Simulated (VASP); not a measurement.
Method: PBEsol GGA, VASP's PBE PAW potentials (set 64) (plane waves; VASP). For the first row: Settings: 400 eV cut-off, 14×14×16 Γ-centred mesh, tetrahedra with Blöchl corrections, potentials Co Si.

```csv
system,energy (eV/atom)
"CoSi (relaxed from the WC structure, space group P-6m2)",-7.2208
Co (hcp),-7.7381
Si (diamond),-5.7459
```

This CoSi cell is hypothetical (real CoSi has the cubic B20 structure) and was run without spin polarisation, so a magnetic state was not tried. The references are the elements' solids at the same level, with Co ferromagnetic; no temperature or zero-point terms are added.

What is the formation energy per atom of CoSi in this hypothetical structure?

The references average (1×(-7.7381) + 1×(-5.7459))/2 = -6.7420 eV, so the formation energy is -7.2208 − (-6.7420) = -0.479 eV/atom.
